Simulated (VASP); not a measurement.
# CsInH4 in VASP: notebook

Runs on CsInH4. Level: PBEsol. Tasks: single point, relaxation of cell and atoms.

Program: VASP 6.6.1. These are calculated values, not measurements. Logs are shortened: lines on timing, memory, paths and dates and some standing lists are left out, and cuts for length are marked.

## (1) The cell of the first run

The structure is orthorhombic, space group C222 (No. 21). Conventional cell: a = 7.337 Å, b = 7.356 Å, c = 4.655 Å, α = 90.00°, β = 90.00°, γ = 90.00°. Within 4.1 Å of Cs (site symmetry 222) lie 8 H at 3.13 Å. In (site symmetry 222) has 4 H at 1.77 Å within 2.3 Å. Within 2.4 Å of H (site symmetry 1) lie 1 In at 1.77 Å and 1 H at 2.31 Å.

## (2) Single point, PBEsol

INCAR

```
SYSTEM = CsInH4
ALGO = Normal
EDIFF = 1E-7
ENCUT = 520
GGA = PS
ISIF = 2
ISMEAR = 0
LASPH = .TRUE.
LCHARG = .FALSE.
LREAL = .FALSE.
LWAVE = .FALSE.
NBANDS = 22
NELM = 80
PREC = Accurate
SIGMA = 0.02
```

KPOINTS

```
k-points
0
G
  4 4 4
  0 0 0
```

POSCAR

```
CsInH4
1.0
    3.6687039102     -3.6780109710      0.0000000000
    3.6687039102      3.6780109710      0.0000000000
    0.0000000000      0.0000000000      4.6548086591
Cs In H
1 1 4
Direct
    0.0000000000      0.0000000000      0.0000000000
    0.5000000000      0.5000000000      0.5000000000
    0.7781395796      0.5002206149      0.7183702793
    0.2218604204      0.4997793851      0.7183702793
    0.4997793851      0.2218604204      0.2816297207
    0.5002206149      0.7781395796      0.2816297207
```

Potentials or basis: VASP PAW PBE potentials, release 64 (Cs_sv, In_d, H).

Run with:

```sh
$ cat potpaw_PBE.64/Cs_sv/POTCAR potpaw_PBE.64/In_d/POTCAR potpaw_PBE.64/H/POTCAR > POTCAR
$ mpirun -np 1 vasp_std > vasp.out
```

OUTCAR:

```text
SYSTEM = CsInH4
   EDIFF = 1E-7
   ENCUT = 520
   GGA = PS
   ISIF = 2
   ISMEAR = 0
   LASPH = .TRUE.
   LREAL = .FALSE.
   NELM = 80
   PREC = Accurate

 ion  position               nearest neighbor table
   1  0.000  0.000  0.000-
   2  0.500  0.500  0.500-   3 1.77   4 1.77   5 1.77   6 1.77
   3  0.778  0.500  0.718-   2 1.77
   4  0.222  0.500  0.718-   2 1.77
   5  0.500  0.222  0.282-   2 1.77
   6  0.500  0.778  0.282-   2 1.77

  LATTYP: Found a base centered orthorhombic cell.
 ALAT       =     7.3374078204
 B/A-ratio  =     1.0025368798
 C/A-ratio  =     0.6343941584

  Lattice vectors:

 A1 = (   3.6687039102,  -3.6780109710,   0.0000000000)
 A2 = (   3.6687039102,   3.6780109710,   0.0000000000)
 A3 = (   0.0000000000,   0.0000000000,   4.6548086591)

Analysis of symmetry for initial positions (statically):
=====================================================================
 Subroutine PRICEL returns:
 Original cell was already a primitive cell.

 Routine SETGRP: Setting up the symmetry group for a
 base centered orthorhombic supercell.

 Subroutine GETGRP returns: Found  4 space group operations
 (whereof  4 operations were pure point group operations)
 out of a pool of  8 trial point group operations.

The static configuration has the point symmetry D_2 .

Analysis of symmetry for dynamics (positions and initial velocities):
=====================================================================
 Subroutine PRICEL returns:
 Original cell was already a primitive cell.

 Routine SETGRP: Setting up the symmetry group for a
 base centered orthorhombic supercell.

 Subroutine GETGRP returns: Found  4 space group operations
 (whereof  4 operations were pure point group operations)
 out of a pool of  8 trial point group operations.

The dynamic configuration has the point symmetry D_2 .

 Subroutine INISYM returns: Found  4 space group operations
 (whereof  4 operations are pure point group operations),
 and found     1 'primitive' translations

----------------------------------------------------------------------------------------

                                     Primitive cell

  volume of cell :     125.6196

  direct lattice vectors                    reciprocal lattice vectors
     3.668703910 -3.678010971  0.000000000     0.136287913 -0.135943042  0.000000000
     3.668703910  3.678010971  0.000000000     0.136287913  0.135943042  0.000000000
     0.000000000  0.000000000  4.654808659     0.000000000  0.000000000  0.214831602

  length of vectors
     5.194916081  5.194916081  4.654808659     0.192496509  0.192496509  0.214831602

  position of ions in fractional coordinates (direct lattice)
     0.000000000  0.000000000  0.000000000
     0.500000000  0.500000000  0.500000000
     0.778139580  0.500220615  0.718370279
     0.221860420  0.499779385  0.718370279
     0.499779385  0.221860420  0.281629721
     0.500220615  0.778139580  0.281629721

  ion indices of the primitive-cell ions
   primitive index   ion index
                 1           1
                 2           2
                 3           3
                 4           4
                 5           5
                 6           6

----------------------------------------------------------------------------------------

 KPOINTS: k-points

Automatic generation of k-mesh.
 Grid dimensions read from file:
 generate k-points for:    4    4    4

 Generating k-lattice:

  Cartesian coordinates                     Fractional coordinates (reciprocal lattice)
     0.034071978 -0.033985761  0.000000000     0.250000000  0.000000000  0.000000000
     0.034071978  0.033985761  0.000000000     0.000000000  0.250000000  0.000000000
     0.000000000  0.000000000  0.053707900     0.000000000  0.000000000  0.250000000

  Length of vectors
     0.048124127  0.048124127  0.053707900

  Shift w.r.t. Gamma in fractional coordinates (k-lattice)
     0.000000000  0.000000000  0.000000000

 Subroutine IBZKPT returns following result:
 ===========================================

 Found     21 irreducible k-points:

 Following reciprocal coordinates:
            Coordinates               Weight
  0.000000  0.000000  0.000000      1.000000
  0.250000 -0.000000  0.000000      4.000000
  0.500000 -0.000000  0.000000      2.000000
  0.250000  0.250000  0.000000      2.000000
  0.500000  0.250000  0.000000      4.000000
 -0.250000  0.250000  0.000000      2.000000
[... 13 lines left out ...]
 -0.250000  0.250000  0.500000      2.000000
  0.500000  0.500000  0.500000      1.000000
   k-points           NKPTS =     21   k-points in BZ     NKDIM =     21   number of bands    NBANDS=     22
   number of dos      NEDOS =    301   number of ions     NIONS =      6
   total plane-waves  NPLWV =  57600
   dimension x,y,z NGX =    40 NGY =   40 NGZ =   36
   dimension x,y,z NGXF=    80 NGYF=   80 NGZF=   72
   ions per type =               1   1   4
   NGX,Y,Z   is equivalent  to a cutoff of  12.80, 12.80, 12.86 a.u.
   NGXF,Y,Z  is equivalent  to a cutoff of  25.60, 25.60, 25.71 a.u.
 SYSTEM =  CsInH4
   PREC   = accura    normal or accurate (medium, high low for compatibility)
   ISTART =      0    job   : 0-new  1-cont  2-samecut
   ICHARG =      2    charge: 1-file 2-atom 10-const
   ISPIN  =      1    spin polarized calculation?
   LNONCOLLINEAR =      F non collinear calculations
   LSORBIT =      F    spin-orbit coupling
   LASPH  =      T    aspherical Exc in radial PAW
   ENCUT  =  520.0 eV  38.22 Ry    6.18 a.u.   9.66  9.66  8.65*2*pi/ulx,y,z
   NELM   =     80;   NELMIN=  2; NELMDL= -5     # of ELM steps
   EDIFF  = 0.1E-06   stopping-criterion for ELM
   LREAL  =      F    real-space projection
   EDIFFG = 0.1E-05   stopping-criterion for IOM
   NSW    =      0    number of steps for IOM
   IBRION =     -1    ionic relax: 0-MD 1-quasi-New 2-CG
   NFREE  =      0    steps in history (QN), initial steepest desc. (CG)
   ISIF   =      2    stress and relaxation
   ISYM   =      2    0-nonsym 1-usesym 2-fastsym
   POTIM  = 0.5000    time-step for ionic-motion
   TEBEG  =    0.0;   TEEND  =   0.0 temperature during run
   PSTRESS=    0.0 pullay stress
   NELECT =      26.0000    total number of electrons
   NUPDOWN=      -1.0000    fix difference up-down
   EMIN   =  10.00;   EMAX   =-10.00  energy-range for DOS
   EFERMI =   0.00;   METHOD = LEGACY
   ISMEAR =     0;   SIGMA  =   0.02  broadening in eV -4-tet -1-fermi 0-gaus
   EFERMI_NEDOS =   21; number of points for ismear=-14 and -15
   IALGO  =     38    algorithm
   IMIX   =      4    mixing-type and parameters
     AMIX     =   0.40;   BMIX     =  1.00
     AMIX_MAG =   1.60;   BMIX_MAG =  1.00
  volume/ion in A,a.u.               =      20.94       141.29
  Fermi-wavevector in a.u.,A,eV,Ry     =   0.968382  1.829977 12.759054  0.937764
  Thomas-Fermi vector in A             =   2.098347
   LORBIT       =      0    0 simple, 1 ext, 2 COOP (PROOUT), +10 PAW based schemes
   GGA     = PS    functional components
   LHFCALC =     F    Hartree Fock is set to
   AEXX    =    0.0000 exact exchange contribution
   IVDW    =     0    specifies the selected vdW correction
   LEPSILON=     F    determine dielectric tensor
   LRPA    =     F    only Hartree local field effects (RPA)
 non-spin polarized calculation
 Gauss-broadening in eV      SIGMA  =   0.02
  energy-cutoff  :      520.00
  volume of cell :      125.62
 maximum number of plane-waves:      3414
 NGX is ok and might be reduce to    40
   NGX = 19   NGY = 19   NGZ = 17

 number of electron      25.9999991 magnetization

 Free energy of the ion-electron system (eV)
  ---------------------------------------------------
  ext. energy  EPLUGINS =         0.00000000
  ---------------------------------------------------
  free energy    TOTEN  =       -17.24730075 eV

  energy without entropy =      -17.24730075  energy(sigma->0) =      -17.24730075

 E-fermi :  -0.2141     XC(G=0):  -7.4768

 val. band max:       -0.3685293914   @ k =   0.5000   0.5000   0.0000
 cond. band min:       2.8510632966   @ k =   0.0000   0.0000   0.2500
 fundamental gap:      3.2195926880
 Fermi energy:        -0.2140840809

 k-point     1 :       0.0000    0.0000    0.0000
  band No.  band energies     occupation
      1     -21.0925      2.00000
      2     -12.8485      2.00000
      3     -12.8250      2.00000
      4     -12.8250      2.00000
      5     -12.6466      2.00000
      6     -12.6336      2.00000
[... 14 lines left out ...]
     21       8.4618      0.00000
     22       8.4742      0.00000

 k-point     2 :       0.2500   -0.0000    0.0000
  band No.  band energies     occupation
      1     -21.0899      2.00000
      2     -12.8450      2.00000
      3     -12.8277      2.00000
      4     -12.8249      2.00000
      5     -12.6476      2.00000
      6     -12.6328      2.00000
[... 14 lines left out ...]
     21       7.9277      0.00000
     22       8.1026      0.00000

 k-point     3 :       0.5000   -0.0000    0.0000
  band No.  band energies     occupation
      1     -21.0873      2.00000
      2     -12.8407      2.00000
      3     -12.8312      2.00000
      4     -12.8248      2.00000
      5     -12.6487      2.00000
      6     -12.6320      2.00000
[... 14 lines left out ...]
     21       6.9553      0.00000
     22       7.5900      0.00000

 k-point     4 :       0.2500    0.2500    0.0000
  band No.  band energies     occupation
      1     -21.0873      2.00000
      2     -12.8416      2.00000
      3     -12.8278      2.00000
      4     -12.8270      2.00000
      5     -12.6482      2.00000
      6     -12.6321      2.00000
[... 14 lines left out ...]
     21       7.4550      0.00000
     22       8.0563      0.00000

 k-point     5 :       0.5000    0.2500    0.0000
  band No.  band energies     occupation
      1     -21.0848      2.00000
      2     -12.8373      2.00000
      3     -12.8310      2.00000
      4     -12.8271      2.00000
      5     -12.6488      2.00000
      6     -12.6313      2.00000
[... 14 lines left out ...]
     21       7.7121      0.00000
     22       8.3673      0.00000

 k-point     6 :      -0.2500    0.2500    0.0000
  band No.  band energies     occupation
      1     -21.0873      2.00000
      2     -12.8416      2.00000
      3     -12.8277      2.00000
      4     -12.8271      2.00000
      5     -12.6482      2.00000
      6     -12.6321      2.00000
[... 14 lines left out ...]
     21       7.4556      0.00000
     22       8.0759      0.00000

 k-point     7 :       0.5000    0.5000    0.0000
  band No.  band energies     occupation
      1     -21.0823      2.00000
      2     -12.8324      2.00000
      3     -12.8309      2.00000
      4     -12.8308      2.00000
      5     -12.6489      2.00000
      6     -12.6306      2.00000
[... 249 lines left out ...]
      6     -12.6169      2.00000
[... 14 lines left out ...]
     21       7.8515      0.00000
     22       8.7467      0.00000

 k-point    18 :       0.2500    0.2500    0.5000
  band No.  band energies     occupation
      1     -21.0702      2.00000
      2     -12.8420      2.00000
      3     -12.8365      2.00000
      4     -12.8329      2.00000
      5     -12.6478      2.00000
      6     -12.6170      2.00000
[... 14 lines left out ...]
     21       7.6829      0.00000
     22       8.6116      0.00000

 k-point    19 :       0.5000    0.2500    0.5000
  band No.  band energies     occupation
      1     -21.0678      2.00000
      2     -12.8392      2.00000
      3     -12.8389      2.00000
      4     -12.8332      2.00000
      5     -12.6488      2.00000
      6     -12.6162      2.00000
[... 14 lines left out ...]
     21       7.8155      0.00000
     22       8.7467      0.00000

 k-point    20 :      -0.2500    0.2500    0.5000
  band No.  band energies     occupation
      1     -21.0702      2.00000
      2     -12.8420      2.00000
      3     -12.8364      2.00000
      4     -12.8330      2.00000
      5     -12.6478      2.00000
      6     -12.6170      2.00000
[... 14 lines left out ...]
     21       7.6776      0.00000
     22       8.6295      0.00000

 k-point    21 :       0.5000    0.5000    0.5000
  band No.  band energies     occupation
      1     -21.0654      2.00000
      2     -12.8402      2.00000
      3     -12.8401      2.00000
      4     -12.8323      2.00000
      5     -12.6501      2.00000
      6     -12.6154      2.00000
[... 14 lines left out ...]
     21       7.5991      0.00000
     22       7.7598      0.00000

------------------------ aborting loop because EDIFF is reached ----------------------------------------

  FORCE on cell =-STRESS in cart. coord.  units (eV):
  Direction    XX          YY          ZZ          XY          YZ          ZX
  --------------------------------------------------------------------------------------
  -------------------------------------------------------------------------------------
  Total       -0.0472364     -0.0673064     -0.0598501      0.0000000      0.0000000      0.0000000
  in kB       -0.6024619     -0.8584387     -0.7633394      0.0000000      0.0000000      0.0000000
  external PRESSURE =      -0.7414133 kB  Pullay stress =       0.0000000 kB

 VOLUME and BASIS-vectors are now :
 -----------------------------------------------------------------------------
  energy-cutoff  :      520.00
  volume of cell :      125.62
      direct lattice vectors                 reciprocal lattice vectors
     3.668703910 -3.678010971  0.000000000     0.136287913 -0.135943042  0.000000000
     3.668703910  3.678010971  0.000000000     0.136287913  0.135943042  0.000000000
     0.000000000  0.000000000  4.654808659     0.000000000  0.000000000  0.214831602

 POSITION                                       TOTAL-FORCE (eV/Angst)
 -----------------------------------------------------------------------------------
      0.00000      0.00000      0.00000        -0.000000      0.000000      0.000000
      3.66870      0.00000      2.32740        -0.000000      0.000000      0.000000
      4.68993     -1.02219      3.34388        -0.006151      0.006795     -0.005704
      2.64748      1.02219      3.34388         0.006151     -0.006795     -0.005704
      2.64748     -1.02219      1.31093         0.006151      0.006795      0.005704
      4.68993      1.02219      1.31093        -0.006151     -0.006795      0.005704
 -----------------------------------------------------------------------------------
    total drift:                                0.000000     -0.000000     -0.000000

  FREE ENERGIE OF THE ION-ELECTRON SYSTEM (eV)
  ---------------------------------------------------
  free  energy   TOTEN  =       -17.2473007537 eV

  energy  without entropy=      -17.2473007537  energy(sigma->0) =      -17.24730075
```

Wall time 75 s (1 thread of Intel Xeon 8259CL, shared host); peak memory 0.26 GiB.

Results:

- Free energy: -17.2473 eV
- Pressure: -0.1 GPa
- Largest force: 0.011 eV/Å
- Band gap on the k mesh: 3.22 eV (least direct gap 3.64 eV)

Forces on the atoms (eV/Å):
```
Cs   0.000  0.000  0.000
In   0.000  0.000  0.000
H   -0.006  0.007 -0.006
H    0.006 -0.007 -0.006
H    0.006  0.007  0.006
H   -0.006 -0.007  0.006
```

Levels at points of the mesh, in eV from the valence-band top:
```
           k point  band 10  band 11  band 12  band 13  band 14  band 15  band 16  band 17
(0.00, 0.00, 0.00)    -5.76    -1.21    -0.51    -0.50     3.99     4.05     4.17     6.49
(0.50, 0.00, 0.00)    -5.07    -2.28    -0.69    -0.68     4.12     5.40     6.22     6.41
(0.50, 0.50, 0.00)    -5.15    -1.77    -1.76     0.00     3.71     5.29     5.29     5.71
(0.00, 0.00, 0.50)    -5.05    -2.37    -0.41    -0.40     3.41     4.53     5.32     5.32
(0.50, 0.00, 0.50)    -5.02    -1.79    -1.46    -0.36     3.27     4.52     5.11     5.30
(0.50, 0.50, 0.50)    -4.66    -1.85    -1.85    -1.46     4.34     4.35     6.36     7.48
```

Caveat: the PAW data sets were made with another functional, which shifts forces and pressure a little; spin-orbit coupling is left out, which moves the levels of the heavy elements. A k mesh can miss the band edges.

## (3) Single point, PBEsol

INCAR

```
SYSTEM = CsInH4
  PREC = Accurate
  ENCUT = 520
  EDIFF = 1E-6
  ISMEAR = 0
  SIGMA = 0.01
  LREAL = .False.
  LASPH = .True.
  NELM = 60
  ALGO = Normal
  ISIF = 2
  LWAVE = .False.
  LCHARG = .True.
  GGA = PS
  LELF = .True.
  LVHAR = .True.
  NBANDS = 22
```

KPOINTS

```
regular mesh
0
Gamma
  4 4 4
  0 0 0
```

POSCAR

```
CsInH4
1.0
    3.6728192677     -3.6736849160      0.0000000000
    3.6728192677      3.6736849160      0.0000000000
    0.0000000000      0.0000000000      4.6544481721
Cs In H
1 1 4
Direct
    0.0000000000      0.0000000000      0.0000000000
    0.5000000000      0.5000000000      0.5000000000
    0.7780561888      0.5000162742      0.7184969466
    0.2219438112      0.4999837258      0.7184969466
    0.4999837258      0.2219438112      0.2815030534
    0.5000162742      0.7780561888      0.2815030534
```

Potentials or basis: VASP PAW PBE potentials, release 64 (Cs_sv, In_d, H).

Run with:

```sh
$ cat potpaw_PBE.64/Cs_sv/POTCAR potpaw_PBE.64/In_d/POTCAR potpaw_PBE.64/H/POTCAR > POTCAR
$ mpirun -np 1 vasp_std > vasp.out
```

OUTCAR:

```text
SYSTEM = CsInH4
   PREC = Accurate
   ENCUT = 520
   EDIFF = 1E-6
   ISMEAR = 0
   LREAL = .False.
   LASPH = .True.
   NELM = 60
   ISIF = 2
   GGA = PS

 ion  position               nearest neighbor table
   1  0.000  0.000  0.000-
   2  0.500  0.500  0.500-   3 1.77   4 1.77   5 1.77   6 1.77
   3  0.778  0.500  0.718-   2 1.77
   4  0.222  0.500  0.718-   2 1.77
   5  0.500  0.222  0.282-   2 1.77
   6  0.500  0.778  0.282-   2 1.77
[... 727 lines left out ...]
  --------------------------------------------------------------------------------------
  -------------------------------------------------------------------------------------
  Total       -0.0495203     -0.0515835     -0.0562510      0.0000000      0.0000000      0.0000000
  in kB       -0.6316761     -0.6579937     -0.7175319      0.0000000      0.0000000      0.0000000
  external PRESSURE =      -0.6690672 kB  Pullay stress =       0.0000000 kB

 VOLUME and BASIS-vectors are now :
 -----------------------------------------------------------------------------
  energy-cutoff  :      520.00
  volume of cell :      125.60
      direct lattice vectors                 reciprocal lattice vectors
     3.672819268 -3.673684916  0.000000000     0.136135204 -0.136103126  0.000000000
     3.672819268  3.673684916  0.000000000     0.136135204  0.136103126  0.000000000
     0.000000000  0.000000000  4.654448172     0.000000000  0.000000000  0.214848240

 POSITION                                       TOTAL-FORCE (eV/Angst)
 -----------------------------------------------------------------------------------
      0.00000      0.00000      0.00000         0.000000      0.000000     -0.000000
      3.67282      0.00000      2.32722         0.000000      0.000000     -0.000000
      4.69413     -1.02143      3.34421        -0.005528      0.005642     -0.006053
      2.65151      1.02143      3.34421         0.005528     -0.005642     -0.006053
      2.65151     -1.02143      1.31024         0.005528      0.005642      0.006053
      4.69413      1.02143      1.31024        -0.005528     -0.005642      0.006053
 -----------------------------------------------------------------------------------
    total drift:                                0.000000     -0.000000     -0.000000

  FREE ENERGIE OF THE ION-ELECTRON SYSTEM (eV)
  ---------------------------------------------------
  free  energy   TOTEN  =       -17.2473107223 eV

  energy  without entropy=      -17.2473107223  energy(sigma->0) =      -17.24731072
```

Run time: 86 s. Hardware: 1 thread of Intel Xeon 8259CL, shared host; peak memory 0.26 GiB.

Results:

```yaml
Free_energy: -17.2473 eV
Pressure: -0.1 GPa
Largest_force: 0.010 eV/Å
Band_gap_on_the_k_mesh: 3.22 eV (least direct gap 3.64 eV)
```

Forces in eV/Å, atoms in the order of the input:
```
Cs   0.000  0.000  0.000
In   0.000  0.000  0.000
H   -0.006  0.006 -0.006
H    0.006 -0.006 -0.006
H    0.006  0.006  0.006
H   -0.006 -0.006  0.006
```

Caveat: the PAW data sets were made with another functional, which shifts forces and pressure a little; spin-orbit coupling is left out, which moves the levels of the heavy elements. A k mesh can miss the band edges.

(Part 1 of 2 ends here.)
